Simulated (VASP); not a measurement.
All values below come from PBE GGA, VASP's PBE PAW potentials (set 64) (plane waves; VASP 6.6.1).

VASP ran on this input.

**INCAR**
```
SYSTEM = TiO2
PREC = Accurate; ENCUT = 400; LREAL = Auto
LASPH = .True.
EDIFF = 1E-03; NELM = 100; ALGO = Normal
LMAXMIX = 4
ISMEAR = -1; SIGMA = 0.01
GGA = PE
ISIF = 2
LWAVE = .False.; LCHARG = .False.
```

### KPOINTS
```
Automatic mesh
0
Gamma
5 3 5
0 0 0
```

**POSCAR**
```
TiO2
1.0
  5.1491200000   0.0000000000   0.0000000000
  0.0000000000   9.1942000000   0.0000000000
  0.0000000000   0.0000000000   5.4591200000
Ti O
8 16
Cart
  0.7101151392   3.4113240260   2.1977325296
  4.4390048608   5.7828759740   3.2613874704
  1.8644448608   5.7828759740   4.9272925296
  3.2846751392   3.4113240260   0.5318274704
  3.2846751392   1.1857759740   3.2613874704
  1.8644448608   8.0084240260   2.1977325296
  4.4390048608   8.0084240260   0.5318274704
  0.7101151392   1.1857759740   4.9272925296
  2.3928475552   2.4797676820   2.1290022088
  2.7562724448   6.7144323180   3.3301177912
  0.1817124448   6.7144323180   4.8585622088
  4.9674075552   2.4797676820   0.6005577912
  4.9674075552   2.1173323180   3.3301177912
  0.1817124448   7.0768676820   2.1290022088
  2.7562724448   7.0768676820   0.6005577912
  2.3928475552   2.1173323180   4.8585622088
  4.2049258656   0.0963552160   4.6467483528
  0.9441941344   9.0978447840   0.8123716472
  3.5187541344   9.0978447840   1.9171883528
  1.6303658656   0.0963552160   3.5419316472
  1.6303658656   4.5007447840   0.8123716472
  3.5187541344   4.6934552160   4.6467483528
  0.9441941344   4.6934552160   3.5419316472
  4.2049258656   4.5007447840   1.9171883528
```

POTCAR, in this order: Ti_sv O (PBE.64 set). Program: vasp_std.

What VASP printed:

File OUTCAR:
```
 ion  position               nearest neighbor table
   1  0.138  0.371  0.403-  23 1.87   9 1.92  13 1.94  21 1.99  24 2.00  12 2.05
   2  0.862  0.629  0.597-  24 1.87  10 1.92  14 1.94  22 1.99  23 2.00  11 2.05
   3  0.362  0.629  0.903-  21 1.87  11 1.92  15 1.94  23 1.99  22 2.00  10 2.05
   4  0.638  0.371  0.097-  22 1.87  12 1.92  16 1.94  24 1.99  21 2.00   9 2.05
   5  0.638  0.129  0.597-  19 1.87  13 1.92   9 1.94  17 1.99  20 2.00  16 2.05
   6  0.362  0.871  0.403-  20 1.87  14 1.92  10 1.94  18 1.99  19 2.00  15 2.05
   7  0.862  0.871  0.097-  17 1.87  15 1.92  11 1.94  19 1.99  18 2.00  14 2.05
   8  0.138  0.129  0.903-  18 1.87  16 1.92  12 1.94  20 1.99  17 2.00  13 2.05
   9  0.465  0.270  0.390-   1 1.92   5 1.94   4 2.05
  10  0.535  0.730  0.610-   2 1.92   6 1.94   3 2.05
  11  0.035  0.730  0.890-   3 1.92   7 1.94   2 2.05
  12  0.965  0.270  0.110-   4 1.92   8 1.94   1 2.05
  13  0.965  0.230  0.610-   5 1.92   1 1.94   8 2.05
  14  0.035  0.770  0.390-   6 1.92   2 1.94   7 2.05
  15  0.535  0.770  0.110-   7 1.92   3 1.94   6 2.05
  16  0.465  0.230  0.890-   8 1.92   4 1.94   5 2.05
  17  0.817  0.010  0.851-   7 1.87   5 1.99   8 2.00
  18  0.183  0.990  0.149-   8 1.87   6 1.99   7 2.00
  19  0.683  0.990  0.351-   5 1.87   7 1.99   6 2.00
  20  0.317  0.010  0.649-   6 1.87   8 1.99   5 2.00
  21  0.317  0.490  0.149-   3 1.87   1 1.99   4 2.00
  22  0.683  0.510  0.851-   4 1.87   2 1.99   3 2.00
  23  0.183  0.510  0.649-   1 1.87   3 1.99   2 2.00
  24  0.817  0.490  0.351-   2 1.87   4 1.99   1 2.00
  LATTYP: Found a simple orthorhombic cell.
 ALAT       =     5.1491200000
 B/A-ratio  =     1.0602044621
 C/A-ratio  =     1.7855866634
 Subroutine PRICEL returns:
 Original cell was already a primitive cell.
 Subroutine GETGRP returns: Found  8 space group operations
The static configuration has the point symmetry S_2 .
 The point group associated with its full space group is D_2h.
The dynamic configuration has the point symmetry S_2 .
 Subroutine INISYM returns: Found  8 space group operations
 Subroutine IBZKPT returns following result:
 Found     18 irreducible k-points:

 Following reciprocal coordinates:
            Coordinates               Weight
  0.000000  0.000000  0.000000      1.000000
  0.200000  0.000000  0.000000      2.000000
  0.400000  0.000000  0.000000      2.000000
  0.000000  0.333333  0.000000      2.000000
  0.200000  0.333333  0.000000      4.000000
  0.400000  0.333333  0.000000      4.000000
  0.000000  0.000000  0.200000      2.000000
  0.200000  0.000000  0.200000      4.000000
  0.400000  0.000000  0.200000      4.000000
  0.000000  0.333333  0.200000      4.000000
  0.200000  0.333333  0.200000      8.000000
  0.400000  0.333333  0.200000      8.000000
  0.000000  0.000000  0.400000      2.000000
  0.200000  0.000000  0.400000      4.000000
  0.400000  0.000000  0.400000      4.000000
  0.000000  0.333333  0.400000      4.000000
  0.200000  0.333333  0.400000      8.000000
  0.400000  0.333333  0.400000      8.000000
   k-points           NKPTS =     18   k-points in BZ     NKDIM =     18   number of bands    NBANDS=    115
   number of dos      NEDOS =    301   number of ions     NIONS =     24
   total plane-waves  NPLWV =  77760
   dimension x,y,z NGX =    36 NGY =   60 NGZ =   36
   dimension x,y,z NGXF=    72 NGYF=  120 NGZF=   72
   ions per type =               8  16
   PREC   = accura    normal or accurate (medium, high low for compatibility)
   ISTART =      0    job   : 0-new  1-cont  2-samecut
   ICHARG =      2    charge: 1-file 2-atom 10-const
   ISPIN  =      1    spin polarized calculation?
   LNONCOLLINEAR =      F non collinear calculations
   LSORBIT =      F    spin-orbit coupling
   INIWAV =      1    electr: 0-lowe 1-rand  2-diag
   ENCUT  =  400.0 eV  29.40 Ry    5.42 a.u.   8.40 14.99  8.90*2*pi/ulx,y,z
   NELM   =    100;   NELMIN=  2; NELMDL= -5     # of ELM steps
   EDIFF  = 0.1E-02   stopping-criterion for ELM
...
```

### OSZICAR
```
       N       E                     dE             d eps       ncg     rms          rms(c)
DAV:   1     0.290393621673E+04    0.29039E+04   -0.81068E+04  4140   0.168E+03
DAV:   2     0.383611592213E+03   -0.25203E+04   -0.24040E+04  4143   0.565E+02
DAV:   3    -0.228506483719E+03   -0.61212E+03   -0.59396E+03  4900   0.246E+02
DAV:   4    -0.279689488041E+03   -0.51183E+02   -0.51030E+02  5840   0.791E+01
DAV:   5    -0.283421319966E+03   -0.37318E+01   -0.37306E+01  6584   0.168E+01    0.650E+01
DAV:   6    -0.216850147366E+03    0.66571E+02   -0.43902E+02  5666   0.101E+02    0.251E+01
DAV:   7    -0.215914025008E+03    0.93612E+00   -0.68623E+01  5920   0.324E+01    0.155E+01
DAV:   8    -0.216067391436E+03   -0.15337E+00   -0.17321E+01  5654   0.197E+01    0.860E+00
DAV:   9    -0.215254106126E+03    0.81329E+00   -0.83516E+00  5760   0.130E+01    0.254E+00
DAV:  10    -0.215249427896E+03    0.46782E-02   -0.64440E-01  6273   0.315E+00    0.552E-01
DAV:  11    -0.215245425735E+03    0.40022E-02   -0.52029E-02  5712   0.904E-01    0.201E-01
DAV:  12    -0.215245855240E+03   -0.42950E-03   -0.22187E-03  3181   0.236E-01
   1 F= -.21524586E+03 E0= -.21524586E+03  d E =-.354073E-15
```

File OUTCAR:
```
------------------------ aborting loop because EDIFF is reached ----------------------------------------
  FORCE on cell =-STRESS in cart. coord.  units (eV):
  Direction    XX          YY          ZZ          XY          YZ          ZX
  --------------------------------------------------------------------------------------
  Total       -3.6098660     -3.7263981     -3.7287440      0.0000000      0.0000000      0.0000000
  in kB      -22.3785562    -23.1009711    -23.1155139      0.0000000      0.0000000      0.0000000
  external PRESSURE =     -22.8650137 kB  Pullay stress =       0.0000000 kB
  volume of cell :      258.45
      direct lattice vectors                 reciprocal lattice vectors
     5.149120000  0.000000000  0.000000000     0.194207942  0.000000000  0.000000000
     0.000000000  9.194200000  0.000000000     0.000000000  0.108764221  0.000000000
     0.000000000  0.000000000  5.459120000     0.000000000  0.000000000  0.183179707
 POSITION                                       TOTAL-FORCE (eV/Angst)
 -----------------------------------------------------------------------------------
      0.71012      3.41132      2.19773         0.042919     -0.004579      0.075306
      4.43900      5.78288      3.26139        -0.042919      0.004579     -0.075306
      1.86444      5.78288      4.92729        -0.042919      0.004579      0.075306
      3.28468      3.41132      0.53183         0.042919     -0.004579     -0.075306
      3.28468      1.18578      3.26139         0.042919      0.004579     -0.075306
      1.86444      8.00842      2.19773        -0.042919     -0.004579      0.075306
      4.43900      8.00842      0.53183        -0.042919     -0.004579     -0.075306
      0.71012      1.18578      4.92729         0.042919      0.004579      0.075306
      2.39285      2.47977      2.12900        -0.010208     -0.031084      0.047223
      2.75627      6.71443      3.33012         0.010208      0.031084     -0.047223
      0.18171      6.71443      4.85856         0.010208      0.031084      0.047223
      4.96741      2.47977      0.60056        -0.010208     -0.031084     -0.047223
      4.96741      2.11733      3.33012        -0.010208      0.031084     -0.047223
      0.18171      7.07687      2.12900         0.010208     -0.031084      0.047223
      2.75627      7.07687      0.60056         0.010208     -0.031084     -0.047223
      2.39285      2.11733      4.85856        -0.010208      0.031084      0.047223
      4.20493      0.09636      4.64675        -0.066056     -0.085927      0.002741
      0.94419      9.09784      0.81237         0.066056      0.085927     -0.002741
      3.51875      9.09784      1.91719         0.066056      0.085927      0.002741
      1.63037      0.09636      3.54193        -0.066056     -0.085927     -0.002741
      1.63037      4.50074      0.81237        -0.066056      0.085927     -0.002741
      3.51875      4.69346      4.64675         0.066056     -0.085927      0.002741
      0.94419      4.69346      3.54193         0.066056     -0.085927     -0.002741
      4.20493      4.50074      1.91719        -0.066056      0.085927      0.002741
 -----------------------------------------------------------------------------------
    total drift:                                0.000000      0.000000     -0.000000
  FREE ENERGIE OF THE ION-ELECTRON SYSTEM (eV)
  ---------------------------------------------------
  free  energy   TOTEN  =      -215.2458552399 eV

  energy  without entropy=     -215.2458552399  energy(sigma->0) =     -215.24585524
```
(Selected blocks of OUTCAR.)

At this cut-off the stress carries a Pulay error, which pulls relaxed volumes low.

The structure is brookite TiO2 (space group Pbca), taken from a computed database. The cell was not relaxed at this level. The run is one of a series of settings (EDIFF = 1E-03 against the base run), some of them coarse on purpose.
